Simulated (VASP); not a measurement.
```
CELL_PARAMETERS angstrom
      2.13850     1.23466    10.55850
     -2.13850     1.23466    10.55850
      0.00000    -2.46932    10.55850
ATOMIC_POSITIONS crystal
  Bi 0.40059 0.40059 0.40059
  Bi 0.59941 0.59941 0.59941
  Te 0.00000 0.00000 0.00000
  Se 0.78182 0.78182 0.78182
  Se 0.21818 0.21818 0.21818
```

Calculation: PBE GGA, VASP's PBE PAW potentials (set 64) (plane waves; VASP). Run with 400 eV cut-off, Gaussian smearing of 0.050 eV, potentials Bi_d Te Se.

Without a dispersion term in the relaxation, distances and binding between the weakly bound layers, chains or molecules are unreliable, and so is what depends on them. Unless said otherwise, spin-orbit coupling is left out, though it shifts the bands of the heavy elements here.

Task: Give the energies of bands 16 to 27 at the high-symmetry points, in eV from the valence-band maximum.

Result: 
```tsv
band	Γ	T	H2	L	S0	F
16	-1.67	-1.88	-4.16	-4.47	-4.16	-4.36
17	-1.36	-1.41	-3.56	-3.05	-3.54	-3.37
18	-1.36	-1.41	-3.50	-2.90	-3.54	-3.04
19	-1.35	-1.30	-3.27	-2.66	-3.27	-2.73
20	-1.35	-1.30	-2.50	-2.37	-2.40	-2.24
21	-1.35	-1.12	-2.23	-2.02	-2.33	-1.49
22	-0.27	-0.29	-1.14	-1.26	-1.14	-1.03
23	-0.27	-0.29	-0.53	-0.56	-0.56	-0.81
24	-0.07	-0.15	-0.38	-0.41	-0.38	-0.67
25	0.93	0.98	2.15	1.29	2.15	1.61
26	1.74	1.85	2.45	2.35	2.55	2.21
27	1.74	1.85	2.72	2.91	2.65	2.61
```

The gap is indirect, 0.93 eV, from the valence maximum at T-H2 at 0.18 to the conduction minimum at Γ.

The structure comes from a computed database's Bi2TeSe2 entry (R-3m); how it stands against other phases isn't given here. It was relaxed first.
